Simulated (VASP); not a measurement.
OSZICAR of a VASP run on Mg₂Si (antifluorite):

**OSZICAR**
```
       N       E                     dE             d eps       ncg     rms          rms(c)
DAV:   1     0.571447730326E+01    0.57145E+01   -0.27891E+03   256   0.731E+02
DAV:   2    -0.913924173580E+01   -0.14854E+02   -0.14141E+02   408   0.641E+01
DAV:   3    -0.947295386037E+01   -0.33371E+00   -0.33371E+00   280   0.111E+01
DAV:   4    -0.947553461906E+01   -0.25808E-02   -0.25808E-02   432   0.115E+00
DAV:   5    -0.947553728042E+01   -0.26614E-05   -0.26612E-05   288   0.313E-02    0.350E+00
DAV:   6    -0.896165228520E+01    0.51388E+00   -0.12900E+00   280   0.479E+00    0.196E+00
DAV:   7    -0.889126238450E+01    0.70390E-01   -0.42610E-01   320   0.293E+00    0.934E-01
DAV:   8    -0.889174316909E+01   -0.48078E-03   -0.94023E-03   296   0.767E-01    0.217E-01
DAV:   9    -0.889173526087E+01    0.79082E-05   -0.11867E-04   344   0.793E-02    0.144E-01
DAV:  10    -0.889178561419E+01   -0.50353E-04   -0.12049E-04   296   0.644E-02    0.499E-02
DAV:  11    -0.889178179377E+01    0.38204E-05   -0.70753E-06   272   0.138E-02    0.218E-02
DAV:  12    -0.889178096832E+01    0.82545E-06   -0.63377E-06   288   0.120E-02    0.396E-03
DAV:  13    -0.889178104712E+01   -0.78804E-07   -0.37693E-07   336   0.340E-03
   1 F= -.88917810E+01 E0= -.88917721E+01  d E =-.177949E-04
```

Q: Which electronic solver shows in the log?

A: It is blocked Davidson (ALGO = Normal, or the opening steps of other solvers). The INCAR had ALGO = Normal.

Q: Can the final energy be trusted as converged?

A: The calculation finished and met its thresholds. It stopped with EDIFF = 1E-7, NELM = 100 (PW91 GGA, plane waves, VASP's PBE PAW potentials (set 64)).

The compound is Mg2Si in the antifluorite structure. This cell is one point of a volume scan, at 0.97 of the reference volume.
